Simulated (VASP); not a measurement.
Output of a VASP run:

File OSZICAR:
```
       N       E                     dE             d eps       ncg     rms          rms(c)
DAV:   1     0.357953298750E+03    0.35795E+03   -0.23454E+04  2480   0.183E+03
DAV:   2    -0.740293359055E+00   -0.35869E+03   -0.34946E+03  2508   0.397E+02
DAV:   3    -0.401977626659E+02   -0.39457E+02   -0.38629E+02  2929   0.128E+02
DAV:   4    -0.415204815578E+02   -0.13227E+01   -0.13182E+01  2979   0.238E+01
DAV:   5    -0.415501179577E+02   -0.29636E-01   -0.29617E-01  3085   0.366E+00    0.193E+01
DAV:   6    -0.389098231689E+02    0.26403E+01   -0.93618E+00  3158   0.963E+01    0.134E+01
DAV:   7    -0.386866288625E+02    0.22319E+00   -0.64632E+00  2898   0.252E+01    0.714E+00
DAV:   8    -0.386541730616E+02    0.32456E-01   -0.23666E-01  3027   0.294E+00    0.245E+00
DAV:   9    -0.386359173491E+02    0.18256E-01   -0.52837E-02  3185   0.400E+00    0.423E-01
DAV:  10    -0.386343858749E+02    0.15315E-02   -0.11581E-02  3862   0.118E+00    0.241E-01
DAV:  11    -0.386346050117E+02   -0.21914E-03   -0.19279E-03  3170   0.378E-01    0.128E-01
DAV:  12    -0.386344335997E+02    0.17141E-03   -0.41341E-04  2928   0.121E-01    0.573E-02
DAV:  13    -0.386343927808E+02    0.40819E-04   -0.17578E-04  3695   0.914E-02    0.341E-02
DAV:  14    -0.386343910808E+02    0.17001E-05   -0.88527E-05  3414   0.103E-01    0.250E-02
DAV:  15    -0.386343900003E+02    0.10805E-05   -0.12290E-05  3061   0.451E-02    0.135E-02
DAV:  16    -0.386343893555E+02    0.64478E-06   -0.12821E-06  1765   0.230E-02
   1 F= -.69709123E+01 E0= -.69709123E+01  d E =-.697091E+01
```

File OUTCAR:
```
------------------------ aborting loop because EDIFF is reached ----------------------------------------
  FORCE on cell =-STRESS in cart. coord.  units (eV):
  Direction    XX          YY          ZZ          XY          YZ          ZX
  --------------------------------------------------------------------------------------
  Total       31.6710203     31.6710203     31.6194426      0.0000000      0.0000000      0.0000000
  in kB      450.1072037    450.1072037    449.3741840      0.0000000      0.0000000      0.0000000
  external PRESSURE =      -0.1371362 kB  Pullay stress =     450.0000000 kB
  volume of cell :      112.73
      direct lattice vectors                 reciprocal lattice vectors
    -2.434421007  2.434421007  4.755599880     0.000000000  0.205387646  0.105139207
     2.434421007 -2.434421007  4.755599880     0.205387646  0.000000000  0.105139207
     2.434421007  2.434421007 -4.755599880     0.205387646  0.205387646  0.000000000
 POSITION                                       TOTAL-FORCE (eV/Angst)
 -----------------------------------------------------------------------------------
      0.00000      0.00000      0.00000        -0.000000     -0.000000      0.000000
      0.00000      2.43442      2.37780        -0.000000      0.000000     -0.000000
      0.00000      0.00000      4.75560        -0.000000      0.000000      0.000000
      2.43442      0.00000      2.37780        -0.000000      0.000000     -0.000000
      1.18098      1.21721      5.94450        -0.001249     -0.000000     -0.000000
      1.21721     -1.18098      3.56670        -0.000000      0.001249      0.000000
      1.25344      1.21721      1.18890         0.001249      0.000000      0.000000
      1.21721      3.61540     -1.18890        -0.000000     -0.001249     -0.000000
 -----------------------------------------------------------------------------------
    total drift:                                0.000004      0.000004      0.000004
  FREE ENERGIE OF THE ION-ELECTRON SYSTEM (eV)
  ---------------------------------------------------
  free  energy   TOTEN  =       -38.6343893555 eV

  energy  without entropy=      -38.6343893555  energy(sigma->0) =      -38.63438936
  enthalpy is  TOTEN    =        -6.9709123094 eV   P V=       31.6634770462

 reached required accuracy - stopping structural energy minimisation
```
(Selected blocks of OUTCAR.)

POSCAR:
```
ZnSiP2
1
   -2.4344210071     2.4344210071     4.7555998803
    2.4344210071    -2.4344210071     4.7555998803
    2.4344210071     2.4344210071    -4.7555998803
Zn Si P
2 2 4
Direct
  0.0000000000   0.0000000000   0.0000000000
  0.7500000000   0.2500000000   0.5000000000
  0.5000000000   0.5000000000   0.0000000000
  0.2500000000   0.7500000000   0.5000000000
  0.8750000000   0.8675587405   0.4925587405
  0.1324412595   0.6250000000   0.0074412595
  0.3750000000   0.3824412595   0.5074412595
  0.6175587405   0.1250000000   0.9925587405
```

Task: Write an INCAR and KPOINTS that could have produced this output.

Result: This is not unique; one that fits is the input of the run itself, LDA (Ceperley-Alder, Perdew-Zunger), plane waves, VASP's LDA PAW potentials (set 64).

### INCAR
```
SYSTEM = ZnSiP2
PREC = Accurate
ENCUT = 500
EDIFF = 1E-6
NELM = 100
ALGO = Normal
LREAL = .FALSE.
LASPH = .TRUE.
ISMEAR = 0
SIGMA = 0.05
LMAXMIX = 4
LWAVE = .FALSE.
LCHARG = .FALSE.
IBRION = 2
ISIF = 3
NSW = 40
EDIFFG = -0.02
PSTRESS = 450
```

KPOINTS:
```
Automatic mesh
0
Gamma
7 7 7
0 0 0
```

POTCAR, in this order: Zn Si P (LDA.64 set). Program: vasp_std.

The compound is ZnSiP2 in the chalcopyrite structure. It was relaxed first under an external pressure of 45 GPa.
